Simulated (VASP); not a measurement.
Calculation: MS2 meta-GGA, VASP's PBE PAW potentials (set 64) (plane waves; VASP 6.6.1).

VASP ran on this input.

File POSCAR:
```
ZrSe2
1.0
  1.9140152540  -3.3151718998   0.0000000000
  1.9140152540   3.3151718998   0.0000000000
  0.0000000000   0.0000000000   6.4821057746
Zr Se
1 2
direct
  0.0000000000   0.0000000000   0.0000000000
  0.3333330000   0.6666670000   0.2446364775
  0.6666670000   0.3333330000   0.7553635225
```

### INCAR
```
ALGO  =  Normal
EDIFF  =  1E-7
EDIFFG  =  -0.01
ENCUT  =  520
IBRION  =  2
ISIF  =  4
ISMEAR  =  0
LASPH  =  T
LCHARG  =  F
LMAXMIX  =  4
LMIXTAU  =  T
LREAL  =  F
LWAVE  =  F
METAGGA  =  MS2
NELM  =  100
NSW  =  30
PREC  =  Accurate
SIGMA  =  0.05
SYSTEM  =  ZrSe2
```

File KPOINTS:
```
Automatic mesh
0
Gamma
7 7 4
```

POTCAR, in this order: Zr_sv Se (PBE.64 set). Program: vasp_std.

The resulting files:

File OSZICAR:
```
...
DAV:  28    -0.215062902191E+02    0.21158E-03   -0.18064E-04  1064   0.101E-01    0.271E-01
DAV:  29    -0.215057803423E+02    0.50988E-03   -0.10747E-03  1064   0.279E-01    0.182E-01
DAV:  30    -0.215056852554E+02    0.95087E-04   -0.33889E-04  1160   0.166E-01    0.123E-01
DAV:  31    -0.215056187244E+02    0.66531E-04   -0.10989E-04  1088   0.100E-01    0.960E-02
DAV:  32    -0.215055987408E+02    0.19984E-04   -0.21633E-04  1136   0.150E-01    0.368E-02
DAV:  33    -0.215056000282E+02   -0.12874E-05   -0.38771E-05  1272   0.588E-02    0.254E-02
DAV:  34    -0.215055917827E+02    0.82455E-05   -0.23567E-05  1264   0.434E-02    0.117E-02
DAV:  35    -0.215055881083E+02    0.36744E-05   -0.12108E-05  1104   0.300E-02    0.313E-03
DAV:  36    -0.215055863555E+02    0.17528E-05   -0.16882E-06  1424   0.118E-02    0.375E-03
DAV:  37    -0.215055880157E+02   -0.16602E-05   -0.83285E-07   928   0.996E-03    0.421E-03
DAV:  38    -0.215055883722E+02   -0.35650E-06   -0.19586E-07   696   0.464E-03    0.283E-03
DAV:  39    -0.215055884197E+02   -0.47439E-07   -0.77271E-08   528   0.261E-03
   1 F= -.21505588E+02 E0= -.21505588E+02  d E =-.215056E+02
       N       E                     dE             d eps       ncg     rms          rms(c)
DAV:   1    -0.215039521772E+02    0.16362E-02   -0.58126E-01   896   0.453E+00    0.457E-01
DAV:   2    -0.215132257650E+02   -0.92736E-02   -0.30379E-02   928   0.118E+00    0.183E-01
DAV:   3    -0.215135171960E+02   -0.29143E-03   -0.11341E-03  1296   0.273E-01    0.117E-01
DAV:   4    -0.215133907419E+02    0.12645E-03   -0.51930E-04   992   0.199E-01    0.213E-02
DAV:   5    -0.215134914112E+02   -0.10067E-03   -0.25501E-04   896   0.172E-01    0.871E-03
DAV:   6    -0.215135062487E+02   -0.14837E-04   -0.61091E-05   912   0.842E-02    0.962E-03
DAV:   7    -0.215135179912E+02   -0.11743E-04   -0.14161E-05   896   0.362E-02    0.188E-03
DAV:   8    -0.215135184650E+02   -0.47377E-06   -0.74529E-07  1224   0.871E-03    0.125E-03
DAV:   9    -0.215135180138E+02    0.45124E-06   -0.47027E-07   904   0.662E-03    0.960E-04
DAV:  10    -0.215135185199E+02   -0.50613E-06   -0.91209E-08   544   0.304E-03    0.305E-04
DAV:  11    -0.215135183667E+02    0.15322E-06   -0.19667E-08   488   0.132E-03    0.218E-04
DAV:  12    -0.215135185744E+02   -0.20773E-06   -0.16840E-08   456   0.137E-03    0.826E-05
DAV:  13    -0.215135185089E+02    0.65512E-07   -0.27474E-09   448   0.500E-04
   2 F= -.21513519E+02 E0= -.21513519E+02  d E =-.793009E-02
       N       E                     dE             d eps       ncg     rms          rms(c)
DAV:   1    -0.214987492002E+02    0.14769E-01   -0.11828E+00   896   0.645E+00    0.665E-01
DAV:   2    -0.215175393716E+02   -0.18790E-01   -0.61889E-02   928   0.168E+00    0.266E-01
DAV:   3    -0.215181245014E+02   -0.58513E-03   -0.22965E-03  1288   0.391E-01    0.170E-01
DAV:   4    -0.215178337789E+02    0.29072E-03   -0.11528E-03   952   0.298E-01    0.294E-02
DAV:   5    -0.215180690376E+02   -0.23526E-03   -0.57482E-04   896   0.257E-01    0.124E-02
DAV:   6    -0.215181003961E+02   -0.31359E-04   -0.12346E-04   896   0.120E-01    0.135E-02
DAV:   7    -0.215181245579E+02   -0.24162E-04   -0.28758E-05   912   0.520E-02    0.285E-03
DAV:   8    -0.215181254422E+02   -0.88427E-06   -0.17194E-06  1176   0.136E-02    0.173E-03
DAV:   9    -0.215181250869E+02    0.35526E-06   -0.87772E-07   912   0.913E-03    0.129E-03
DAV:  10    -0.215181257346E+02   -0.64771E-06   -0.15398E-07   704   0.400E-03    0.427E-04
DAV:  11    -0.215181255549E+02    0.17979E-06   -0.31743E-08   464   0.173E-03    0.312E-04
DAV:  12    -0.215181257864E+02   -0.23159E-06   -0.33523E-08   448   0.193E-03    0.124E-04
DAV:  13    -0.215181257097E+02    0.76779E-07   -0.52787E-09   448   0.691E-04
   3 F= -.21518126E+02 E0= -.21518126E+02  d E =-.125373E-01
       N       E                     dE             d eps       ncg     rms          rms(c)
DAV:   1    -0.215278926069E+02   -0.97668E-02   -0.54135E-01   896   0.577E+00    0.505E-01
DAV:   2    -0.215192048682E+02    0.86877E-02   -0.32004E-02   984   0.126E+00    0.231E-01
DAV:   3    -0.215205245001E+02   -0.13196E-02   -0.50636E-03  1040   0.640E-01    0.128E-01
DAV:   4    -0.215195384988E+02    0.98600E-03   -0.25964E-03  1040   0.481E-01    0.437E-02
DAV:   5    -0.215203353025E+02   -0.79680E-03   -0.15871E-03   896   0.435E-01    0.258E-02
DAV:   6    -0.215204399970E+02   -0.10469E-03   -0.12594E-04   944   0.117E-01    0.640E-03
DAV:   7    -0.215204524489E+02   -0.12452E-04   -0.26235E-05  1104   0.418E-02    0.436E-03
DAV:   8    -0.215204534933E+02   -0.10445E-05   -0.67050E-06   976   0.239E-02    0.210E-03
DAV:   9    -0.215204548518E+02   -0.13584E-05   -0.95428E-07   992   0.105E-02    0.108E-03
DAV:  10    -0.215204550476E+02   -0.19582E-06   -0.25933E-07  1000   0.523E-03    0.681E-04
DAV:  11    -0.215204548834E+02    0.16415E-06   -0.19872E-07   776   0.485E-03    0.245E-04
DAV:  12    -0.215204550470E+02   -0.16360E-06   -0.55429E-08   496   0.278E-03    0.189E-04
DAV:  13    -0.215204549928E+02    0.54197E-07   -0.83113E-09   472   0.936E-04
   4 F= -.21520455E+02 E0= -.21520455E+02  d E =-.232928E-02
       N       E                     dE             d eps       ncg     rms          rms(c)
DAV:   1    -0.215260813444E+02   -0.56263E-02   -0.36469E-01   896   0.473E+00    0.414E-01
DAV:   2    -0.215202033453E+02    0.58780E-02   -0.21669E-02   984   0.104E+00    0.190E-01
DAV:   3    -0.215210946287E+02   -0.89128E-03   -0.33986E-03  1048   0.523E-01    0.106E-01
DAV:   4    -0.215204279018E+02    0.66673E-03   -0.17450E-03  1024   0.393E-01    0.359E-02
DAV:   5    -0.215209611997E+02   -0.53330E-03   -0.10732E-03   896   0.357E-01    0.213E-02
DAV:   6    -0.215210329105E+02   -0.71711E-04   -0.83704E-05   928   0.947E-02    0.532E-03
DAV:   7    -0.215210409005E+02   -0.79900E-05   -0.17863E-05  1112   0.342E-02    0.362E-03
DAV:   8    -0.215210417416E+02   -0.84110E-06   -0.47368E-06   992   0.200E-02    0.174E-03
DAV:   9    -0.215210426185E+02   -0.87695E-06   -0.66949E-07   968   0.872E-03    0.883E-04
DAV:  10    -0.215210427874E+02   -0.16894E-06   -0.20164E-07   928   0.447E-03    0.580E-04
DAV:  11    -0.215210426101E+02    0.17735E-06   -0.12661E-07   688   0.396E-03    0.204E-04
DAV:  12    -0.215210427655E+02   -0.15539E-06   -0.45796E-08   472   0.251E-03    0.166E-04
DAV:  13    -0.215210427151E+02    0.50405E-07   -0.69359E-09   472   0.820E-04
   5 F= -.21521043E+02 E0= -.21521043E+02  d E =-.291701E-02
       N       E                     dE             d eps       ncg     rms          rms(c)
DAV:   1    -0.215210520302E+02   -0.92647E-05   -0.71235E-04   896   0.209E-01    0.182E-02
DAV:   2    -0.215210405424E+02    0.11488E-04   -0.41854E-05   992   0.458E-02    0.840E-03
DAV:   3    -0.215210423527E+02   -0.18103E-05   -0.68467E-06  1048   0.233E-02    0.466E-03
DAV:   4    -0.215210409887E+02    0.13640E-05   -0.35514E-06  1016   0.176E-02    0.160E-03
DAV:   5    -0.215210421006E+02   -0.11119E-05   -0.22015E-06   896   0.161E-02    0.953E-04
DAV:   6    -0.215210421804E+02   -0.79789E-07   -0.16386E-07   672   0.426E-03
   6 F= -.21521042E+02 E0= -.21521042E+02  d E =-.291647E-02
       N       E                     dE             d eps       ncg     rms          rms(c)
DAV:   1    -0.215210024114E+02    0.39689E-04   -0.42659E-03   896   0.391E-01    0.389E-02
DAV:   2    -0.215210660357E+02   -0.63624E-04   -0.22007E-04   936   0.102E-01    0.160E-02
DAV:   3    -0.215210682955E+02   -0.22598E-05   -0.90686E-06  1248   0.248E-02    0.102E-02
DAV:   4    -0.215210675012E+02    0.79429E-06   -0.35294E-06  1024   0.161E-02    0.197E-03
DAV:   5    -0.215210680627E+02   -0.56153E-06   -0.17886E-06   896   0.145E-02    0.792E-04
DAV:   6    -0.215210682951E+02   -0.23238E-06   -0.37895E-07   896   0.658E-03    0.789E-04
DAV:   7    -0.215210682972E+02   -0.20705E-08   -0.75589E-08   496   0.259E-03
   7 F= -.21521068E+02 E0= -.21521068E+02  d E =-.261168E-04
```

OUTCAR:
```
------------------------ aborting loop because EDIFF is reached ----------------------------------------
  FORCE on cell =-STRESS in cart. coord.  units (eV):
  Direction    XX          YY          ZZ          XY          YZ          ZX
  --------------------------------------------------------------------------------------
  Total       -0.1456754     -0.1456754     -0.1418090      0.0000000     -0.0000000      0.0000000
  in kB       -2.8372606     -2.8372610     -2.7619556      0.0000000     -0.0000000      0.0000000
  external PRESSURE =      -2.8121591 kB  Pullay stress =       0.0000000 kB
  volume of cell :       82.26
      direct lattice vectors                 reciprocal lattice vectors
     1.896985859 -3.285676084  0.000000000     0.263576029 -0.152175682  0.000000000
     1.896985859  3.285676084 -0.000000000     0.263576029  0.152175682 -0.000000000
    -0.000000000  0.000000000  6.599009001    -0.000000000  0.000000000  0.151537905
 POSITION                                       TOTAL-FORCE (eV/Angst)
 -----------------------------------------------------------------------------------
      0.00000      0.00000      0.00000         0.000000      0.000000      0.000000
      1.89699      1.09523      1.57107        -0.000000     -0.000000     -0.004228
      1.89699     -1.09523      5.02794         0.000000      0.000000      0.004228
 -----------------------------------------------------------------------------------
    total drift:                                0.000000     -0.000000      0.000000
  FREE ENERGIE OF THE ION-ELECTRON SYSTEM (eV)
  ---------------------------------------------------
  free  energy   TOTEN  =       -21.5210682972 eV

  energy  without entropy=      -21.5210682972  energy(sigma->0) =      -21.52106830

 reached required accuracy - stopping structural energy minimisation
```
(Selected blocks of OUTCAR.)

CONTCAR:
```
ZrSe2
   1.00000000000000
     1.8969858586611448   -3.2856760841977528    0.0000000000000000
     1.8969858586611448    3.2856760841977528   -0.0000000000000000
    -0.0000000000000000    0.0000000000000000    6.5990090005098025
  Zr              Se
     1     2
Direct
     0.0000000000000000    0.0000000000000000    0.0000000000000000
     0.3333330000000032    0.6666669999999968    0.2380769506096354
     0.6666669999999968    0.3333330000000032    0.7619230493903645
```

The compound is ZrSe2 in the 1T layered structure. This cell is one point of a volume scan, at 1.03 of the reference volume. Symmetry was kept, so distortions that lower it aren't found.
